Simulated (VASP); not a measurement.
Calculation: LDA (Ceperley-Alder, Perdew-Zunger), VASP's LDA PAW potentials (set 64) (plane waves; VASP).

VASP ran on this input.

File POSCAR:
```
C
1
    2.5254517281     0.0000000000     0.0000000000
    0.0000000000     2.5004472555     0.0000000000
    0.0000000000     0.0000000000     3.5213493419
C
4
Direct
  0.0000000000   0.0000000000   0.0000000000
  0.5000000000   0.0000000000   0.2500000000
  0.5000000000   0.5000000000   0.5000000000
  0.0000000000   0.5000000000   0.7500000000
```

KPOINTS:
```
Regular mesh
0
G
9 9 6
0 0 0
```

INCAR:
```
ALGO=Normal
EDIFF=1E-6
EDIFFG=-0.01
ENCUT=620
IBRION=2
ISIF=3
ISMEAR=0
LASPH=.TRUE.
LATTICE_CONSTRAINTS=.FALSE. .FALSE. .TRUE.
LCHARG=.FALSE.
LREAL=.FALSE.
LWAVE=.FALSE.
NELM=100
NSW=30
PREC=Accurate
SIGMA=0.05
SYSTEM=C
```

POTCAR, in this order: C (LDA.64 set). Program: vasp_std.

Output

**OUTCAR**
```
 ion  position               nearest neighbor table
   1  0.000  0.000  0.000-   4 1.53   4 1.53   2 1.54   2 1.54
   2  0.500  0.000  0.250-   3 1.53   3 1.53   1 1.54   1 1.54
   3  0.500  0.500  0.500-   2 1.53   2 1.53   4 1.54   4 1.54
   4  0.000  0.500  0.750-   1 1.53   1 1.53   3 1.54   3 1.54
  LATTYP: Found a simple orthorhombic cell.
 ALAT       =     2.5004472555
 B/A-ratio  =     1.0100000000
 C/A-ratio  =     1.4082877910
 Subroutine PRICEL returns following result:
  LATTYP: Found a body centered orthorhombic cell.
 ALAT       =     2.5004472555
 B/A-ratio  =     1.0100000000
 C/A-ratio  =     1.4082877910
 Subroutine GETGRP returns: Found  8 space group operations
The static configuration has the point symmetry C_2v.
 The point group associated with its full space group is D_2h.
The dynamic configuration has the point symmetry C_2v.
 Subroutine INISYM returns: Found  8 space group operations
 Subroutine IBZKPT returns following result:
 Found    100 irreducible k-points:

 Following reciprocal coordinates:
            Coordinates               Weight
  0.000000  0.000000  0.000000      1.000000
...
```

OSZICAR:
```
       N       E                     dE             d eps       ncg     rms          rms(c)
DAV:   1     0.345560415504E+02    0.34556E+02   -0.98561E+03  2400   0.151E+03
DAV:   2    -0.396560945622E+02   -0.74212E+02   -0.68629E+02  3444   0.232E+02
DAV:   3    -0.421662210370E+02   -0.25101E+01   -0.24969E+01  3120   0.409E+01
DAV:   4    -0.421890645905E+02   -0.22844E-01   -0.22797E-01  2924   0.436E+00
DAV:   5    -0.421894640610E+02   -0.39947E-03   -0.39904E-03  3048   0.521E-01    0.821E+00
DAV:   6    -0.409365104535E+02    0.12530E+01   -0.87505E-01  2640   0.738E+00    0.477E+00
DAV:   7    -0.405000567851E+02    0.43645E+00   -0.98877E-01  2712   0.795E+00    0.104E+00
DAV:   8    -0.404993474781E+02    0.70931E-03   -0.17711E-02  2976   0.118E+00    0.446E-02
DAV:   9    -0.404993334962E+02    0.13982E-04   -0.23331E-04  2852   0.135E-01    0.241E-02
DAV:  10    -0.404993380160E+02   -0.45198E-05   -0.71818E-06  2940   0.242E-02    0.393E-03
DAV:  11    -0.404993376194E+02    0.39666E-06   -0.93841E-07  2020   0.829E-03
   1 F= -.40499338E+02 E0= -.40499338E+02  d E =-.404993E+02
       N       E                     dE             d eps       ncg     rms          rms(c)
DAV:   1    -0.404992341036E+02    0.10391E-03   -0.55100E-02  2684   0.230E+00    0.856E-02
DAV:   2    -0.404992038310E+02    0.30273E-04   -0.84792E-04  3004   0.270E-01    0.528E-02
DAV:   3    -0.404991579188E+02    0.45912E-04   -0.96401E-05  2824   0.850E-02    0.641E-03
DAV:   4    -0.404991578985E+02    0.20355E-07   -0.29329E-06  2904   0.161E-02
   2 F= -.40499158E+02 E0= -.40499158E+02  d E =0.179721E-03
       N       E                     dE             d eps       ncg     rms          rms(c)
DAV:   1    -0.404996422706E+02   -0.48435E-03   -0.17350E-02  2636   0.129E+00    0.485E-02
DAV:   2    -0.404996323944E+02    0.98762E-05   -0.26806E-04  3004   0.152E-01    0.297E-02
DAV:   3    -0.404996179293E+02    0.14465E-04   -0.30240E-05  2808   0.478E-02    0.352E-03
DAV:   4    -0.404996179220E+02    0.72891E-08   -0.88163E-07  1888   0.912E-03
   3 F= -.40499618E+02 E0= -.40499618E+02  d E =-.280303E-03
       N       E                     dE             d eps       ncg     rms          rms(c)
DAV:   1    -0.404995780885E+02    0.39841E-04   -0.92556E-03  2644   0.932E-01    0.281E-02
DAV:   2    -0.404995785314E+02   -0.44287E-06   -0.13238E-04  2980   0.107E-01    0.176E-02
DAV:   3    -0.404995731065E+02    0.54249E-05   -0.12093E-05  2824   0.320E-02    0.213E-03
DAV:   4    -0.404995731111E+02   -0.45634E-08   -0.54884E-07  1700   0.712E-03
   4 F= -.40499573E+02 E0= -.40499573E+02  d E =0.448109E-04
       N       E                     dE             d eps       ncg     rms          rms(c)
DAV:   1    -0.404996488960E+02   -0.75789E-04   -0.34923E-03  2620   0.572E-01    0.173E-02
DAV:   2    -0.404996489974E+02   -0.10138E-06   -0.49834E-05  2992   0.654E-02    0.108E-02
DAV:   3    -0.404996469388E+02    0.20586E-05   -0.45871E-06  2780   0.197E-02    0.131E-03
DAV:   4    -0.404996469412E+02   -0.24171E-08   -0.20986E-07  1504   0.440E-03
   5 F= -.40499647E+02 E0= -.40499647E+02  d E =-.290191E-04
```

File OUTCAR:
```
------------------------ aborting loop because EDIFF is reached ----------------------------------------
  FORCE on cell =-STRESS in cart. coord.  units (eV):
  Direction    XX          YY          ZZ          XY          YZ          ZX
  --------------------------------------------------------------------------------------
  Total       -1.7354861     -0.1440932     -0.0006905      0.0000000      0.0000000      0.0000000
  in kB     -124.8075671    -10.3624692     -0.0496546      0.0000000      0.0000000      0.0000000
  external PRESSURE =     -45.0732303 kB  Pullay stress =       0.0000000 kB
  volume of cell :       22.28
      direct lattice vectors                 reciprocal lattice vectors
     2.525451728  0.000000000  0.000000000     0.395968764  0.000000000  0.000000000
     0.000000000  2.500447256  0.000000000     0.000000000  0.399928452  0.000000000
     0.000000000  0.000000000  3.528044303     0.000000000  0.000000000  0.283443153
 POSITION                                       TOTAL-FORCE (eV/Angst)
 -----------------------------------------------------------------------------------
      0.00000      0.00000      0.00051         0.000000     -0.000000     -0.000251
      1.26273      0.00000      0.88150        -0.000000     -0.000000      0.000251
      1.26273      1.25022      1.76453         0.000000      0.000000     -0.000251
      0.00000      1.25022      2.64553        -0.000000      0.000000      0.000251
 -----------------------------------------------------------------------------------
    total drift:                                0.000000     -0.000000     -0.000000
  FREE ENERGIE OF THE ION-ELECTRON SYSTEM (eV)
  ---------------------------------------------------
  free  energy   TOTEN  =       -40.4996469412 eV

  energy  without entropy=      -40.4996469412  energy(sigma->0) =      -40.49964694

 reached required accuracy - stopping structural energy minimisation
```
(Selected blocks of OUTCAR.)

### CONTCAR
```
C
   1.00000000000000
     2.5254517281000002    0.0000000000000000    0.0000000000000000
     0.0000000000000000    2.5004472555000001    0.0000000000000000
     0.0000000000000000    0.0000000000000000    3.5280443032930040
  C
     4
Direct
     0.0000000000000000    0.0000000000000000    0.0001438643920182
     0.5000000000000000    0.0000000000000000    0.2498561356079818
     0.5000000000000000    0.5000000000000000    0.5001438643920182
     0.0000000000000000    0.5000000000000000    0.7498561356079817
```

OUTCAR:
```
 val. band max:       10.0603779616   @ k =   0.0000   0.0000   0.0000

 cond. band min:      14.0376701633   @ k =   0.0000   0.0000   0.3333


 Fermi energy:        10.3487657058

 k-point     1 :       0.0000    0.0000    0.0000
  band No.  band energies     occupation
      1     -11.5725      2.00000
      2      -2.7236      2.00000
      3      -2.6193      2.00000
      4       3.4096      2.00000
      5       3.6232      2.00000
      6       9.9366      2.00000
      7       9.9686      2.00000
      8      10.0604      2.00000
      9      14.4192      0.00000
     10      14.8272      0.00000
     11      15.4742      0.00000
     12      15.5194      0.00000

 k-point     2 :       0.1111    0.0000    0.0000
  band No.  band energies     occupation
      1     -11.3455      2.00000
      2      -2.6495      2.00000
      3      -2.4180      2.00000
      4       2.3728      2.00000
      5       3.8125      2.00000
      6       8.7856      2.00000
      7       9.1354      2.00000
      8       9.8213      2.00000
      9      15.0070      0.00000
     10      15.9525      0.00000
     11      15.9839      0.00000
     12      16.2204      0.00000

 k-point     3 :       0.2222    0.0000    0.0000
  band No.  band energies     occupation
      1     -10.6679      2.00000
      2      -2.7678      2.00000
      3      -1.8160      2.00000
      4       0.6835      2.00000
      5       4.3651      2.00000
      6       6.5910      2.00000
      7       7.2130      2.00000
      8       9.3569      2.00000
      9      15.5379      0.00000
     10      16.6662      0.00000
     11      17.7399      0.00000
     12      17.9319      0.00000

 k-point     4 :       0.3333    0.0000    0.0000
  band No.  band energies     occupation
      1      -9.5503      2.00000
      2      -4.1136      2.00000
      3      -0.8200      2.00000
      4       0.4660      2.00000
      5       4.3333      2.00000
      6       5.1117      2.00000
...
```

The compound is C in the diamond structure. This cell is a film held at an in-plane strain of +1 % and +0 %. Symmetry was kept, so distortions that lower it aren't found.
